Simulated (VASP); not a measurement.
A cell of Sb (a7) near equilibrium:

```
CELL_PARAMETERS angstrom
      4.02128    -2.19293    -0.00189
      4.02128     2.19293    -0.00189
      2.82710     0.00000     3.60376
ATOMIC_POSITIONS crystal
  Sb 0.23296 0.23296 0.23296
  Sb 0.76704 0.76704 0.76704
```

Calculation: PBE GGA, VASP's PBE PAW potentials (set 64) (plane waves; VASP).

| run | ΔE (meV/atom) | σxx | σyy | σzz | largest shear component, with its sign (GPa) | largest force (eV/Å) |
|---|---|---|---|---|---|---|
| as it is | 0.0 | 0.06 | -0.02 | -0.01 | 0.03 | 0.009 |
| after one change | 1.5 | -0.03 | 0.41 | 0.32 | 0.56 | 0.142 |
Stress is in GPa, positive when the cell is compressed.

Problem. Which change was made?
A) isotropic strain of -2.0 %
B) atom 2 (Sb) moved by -0.025 Å along x
C) atom 2 (Sb) moved by 0.050 Å along z
D) biaxial strain of -0.5 % in the xy plane

Solution. C, atom 2 (Sb) moved by 0.050 Å along z

The compound is Sb in the a7 structure.
